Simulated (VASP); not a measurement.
The system is RuF2.

```
CELL_PARAMETERS angstrom
0.00000 2.40874 2.40874
2.40874 0.00000 2.40874
2.40874 2.40874 0.00000
ATOMIC_POSITIONS crystal
Ru 0.00000 0.00000 0.00000
F 0.25000 0.25000 0.25000
F 0.75000 0.75000 0.75000
```

The cell comes from a database or a generator and needn't be the stable form of this composition.

Base run:

```yaml
Program: VASP 6.6.1
Functional: PBE
Potentials_or_basis: VASP PAW PBE potentials, release 64 (Ru_pv, F)
Cutoff: 520 eV
k_mesh: 7 × 7 × 7
Occupations: gaussian, width 0.05 eV
Spin: no spin polarisation
Hubbard_terms: Ru d U = 4 eV
```

Its results: band gap on the k mesh none (metal or under the smearing width); pressure 64.7 GPa.

Problem. The run is repeated on the same cell with these changes: hubbard terms from Ru d U = 4 eV to Ru d U = 3 eV. What comes out?

Solution. Band gap on the k mesh none (metal or under the smearing width); pressure 64.3 GPa.

Caveats: the pressure on the cell as given is tens of GPa; U without spin polarisation on a metal has little footing.

Timing: of two timed runs behind this (PBE+U single point; inputs of 3 atoms), the shorter took 5.7 s of wall time and the longer 15 s, on one MPI rank of AMD EPYC 9R45 (Zen 5) or Intel Xeon Platinum 8375C (Ice Lake). Launch command: `mpirun -np 1 vasp_std > vasp.out`. The hosts were shared with other jobs, which can slow a run.
